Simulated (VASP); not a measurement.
OSZICAR of a VASP run on HgTe:

File OSZICAR:
```
       N       E                     dE             d eps       ncg     rms          rms(c)
DAV:   1     0.956080348669E+03    0.95608E+03   -0.48071E+04  1032   0.108E+03
DAV:   2     0.521139899110E+02   -0.90397E+03   -0.87056E+03  1258   0.264E+02
DAV:   3    -0.280762368905E+02   -0.80190E+02   -0.79170E+02  1184   0.785E+01
DAV:   4    -0.303360213378E+02   -0.22598E+01   -0.22481E+01  1194   0.128E+01
DAV:   5    -0.303956515775E+02   -0.59630E-01   -0.59598E-01  1218   0.227E+00    0.178E+01
DAV:   6    -0.286615648510E+02    0.17341E+01   -0.44896E+00  1154   0.117E+01    0.146E+01
DAV:   7    -0.286478911904E+02    0.13674E-01   -0.18234E+00  1092   0.394E+00    0.510E+00
DAV:   8    -0.286314006615E+02    0.16491E-01   -0.17512E-01  1112   0.218E+00    0.210E+00
DAV:   9    -0.286303944924E+02    0.10062E-02   -0.15338E-02  1124   0.484E-01    0.101E+00
DAV:  10    -0.286301720646E+02    0.22243E-03   -0.54274E-03  1134   0.228E-01    0.205E-01
DAV:  11    -0.286302633846E+02   -0.91320E-04   -0.94647E-04  1104   0.117E-01    0.883E-02
DAV:  12    -0.286303387770E+02   -0.75392E-04   -0.52313E-05   934   0.287E-02    0.420E-02
DAV:  13    -0.286304458271E+02   -0.10705E-03   -0.36877E-05   800   0.185E-02    0.422E-02
DAV:  14    -0.286305012061E+02   -0.55379E-04   -0.12593E-05   736   0.109E-02    0.520E-03
DAV:  15    -0.286305102560E+02   -0.90500E-05   -0.17978E-06   612   0.356E-03
   1 F= -.28630510E+02 E0= -.28629376E+02  d E =-.286305E+02
       N       E                     dE             d eps       ncg     rms          rms(c)
DAV:   1    -0.286314932816E+02   -0.99208E-03   -0.21874E-01  1080   0.140E+00    0.135E-01
DAV:   2    -0.286316785966E+02   -0.18532E-03   -0.20439E-03  1146   0.135E-01    0.332E-02
DAV:   3    -0.286316851461E+02   -0.65495E-05   -0.52125E-05   872   0.274E-02    0.212E-02
DAV:   4    -0.286316891840E+02   -0.40380E-05   -0.38902E-06   606   0.748E-03
   2 F= -.28631689E+02 E0= -.28630524E+02  d E =-.117893E-02
       N       E                     dE             d eps       ncg     rms          rms(c)
DAV:   1    -0.286322461755E+02   -0.56103E-03   -0.22883E-01  1068   0.143E+00    0.138E-01
DAV:   2    -0.286324333176E+02   -0.18714E-03   -0.21392E-03  1146   0.138E-01    0.345E-02
DAV:   3    -0.286324357185E+02   -0.24009E-05   -0.53957E-05   872   0.279E-02    0.220E-02
DAV:   4    -0.286324358870E+02   -0.16853E-06   -0.38894E-06   600   0.755E-03
   3 F= -.28632436E+02 E0= -.28631238E+02  d E =-.192563E-02
```

Which electronic solver shows in the log?

It is blocked Davidson (ALGO = Normal, or the opening steps of other solvers). The INCAR had ALGO = Normal.

Can the final energy be trusted as converged?

Self-consistency was reached. It stopped with EDIFF = 1E-5, NELM = 100, NSW = 120 and EDIFFG = -0.03 after 3 ionic steps (PBE GGA, plane waves, VASP's PBE PAW potentials (set 64)).

The cell is a thin slab with vacuum, built from HgTe (zinc blende): (110) face.
